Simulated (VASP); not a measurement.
# GaHCl₂: screened Coulomb integrals of an active space by constrained RPA

GaHCl₂, molecule in box, 4 atoms in the cell.

| Functional | Target states | Screened U within a state, mean (eV) | Screened U' between states, mean (eV) | Screened J (eV) | Bare U within a state, mean (eV) | Bare U' between states, mean (eV) | Time (s) |
|---|---|---|---|---|---|---|---|
| LDA | HOMO and LUMO | 6.67 | 5.28 | 0.05 | 9.21 | 6.57 | 803 |
| PBE | HOMO and LUMO | 6.68 | 5.27 | 0.05 | 9.19 | 6.54 | 691 |
| r2SCAN | HOMO and LUMO | 6.91 | 5.40 | 0.05 | 9.26 | 6.55 | 861 |
| PBE0 | HOMO-1 to LUMO | 7.02 | 5.96 | 0.49 | 8.99 | 7.24 | 459 |
| HSE06 | HOMO-1 to LUMO | 6.85 | 5.81 | 0.49 | 9.00 | 7.25 | 453 |

Limits: the periodic box is only 6.37 Å wide at its narrowest and no larger one was tried.

## Input of the first row

INCAR.step1:
```
SYSTEM = GaHCl2
ALGO = Normal
EDIFF = 1E-7
ENCUT = 420
GGA = CA
ISMEAR = -1
LASPH = .True.
LCHARG = .False.
LWAVE = .True.
NELM = 150
PREC = Accurate
SIGMA = 0.02
```

INCAR.step2, as INCAR.step1 but for:
```
- ALGO = Normal
- NELM = 150
+ ALGO = Exact
+ LOPTICS = .True.
+ NBANDS = 134
+ NELM = 1
```

INCAR.step3:
```
SYSTEM = GaHCl2
ALGO = CRPA
ENCUT = 420
ENCUTGW = 90
GGA = CA
ISMEAR = -1
LASPH = .True.
LCHARG = .False.
LOCALIZED_BASIS = BLOCH
LWAVE = .False.
NBANDS = 136
NCRPA_BANDS = 14 15
NTARGET_STATES = 14 15
PREC = Accurate
PRECFOCK = Fast
SIGMA = 0.02
```

KPOINTS:
```
k-points
0
Gamma
  1 1 1
```

POSCAR:
```
GaHCl2
1.0
    7.9700000000      0.0000000000      0.0000000000
    0.0000000000      8.0500000000      0.0000000000
    0.0000000000      0.0000000000      6.3700000000
Cl Ga H
2 1 1
Direct
    0.3135445400      0.4941987600      0.3925274800
    0.6864554600      0.3102608700      0.6074725200
    0.5701819300      0.5243975200      0.4763579300
    0.6651631200      0.6897391300      0.4443485100
```

Commands (each step's output is kept before the next begins):
```
cat potpaw_LDA.64/Cl_GW/POTCAR potpaw_LDA.64/Ga_d_GW/POTCAR potpaw_LDA.64/H_GW/POTCAR > POTCAR
cp INCAR.step1 INCAR
mpirun -np 4 vasp_std > vasp.out
cp INCAR.step2 INCAR
mpirun -np 4 vasp_std > vasp.out
cp INCAR.step3 INCAR
mpirun -np 4 vasp_std > vasp.out
```

Changes of the last row against the first:
```
(step 1)
- GGA = CA
+ GGA = PE
+ LHFCALC = True
+ HFSCREEN = 0.2
(step 2)
- GGA = CA
+ GGA = PE
+ LHFCALC = True
+ HFSCREEN = 0.2
(step 3)
- GGA = CA
- NCRPA_BANDS = 14 15
- NTARGET_STATES = 14 15
+ GGA = PE
+ LHFCALC = True
+ HFSCREEN = 0.2
+ NCRPA_BANDS = 13 14 15
+ NTARGET_STATES = 13 14 15
- cat potpaw_LDA.64/Cl_GW/POTCAR potpaw_LDA.64/Ga_d_GW/POTCAR potpaw_LDA.64/H_GW/POTCAR > POTCAR
+ cat potpaw_PBE.64/Cl_GW/POTCAR potpaw_PBE.64/Ga_d_GW/POTCAR potpaw_PBE.64/H_GW/POTCAR > POTCAR
```

VASP 6.6.1 took 803 s on 4 cores (Intel Xeon Platinum 8559C (Emerald Rapids)), a shared host.
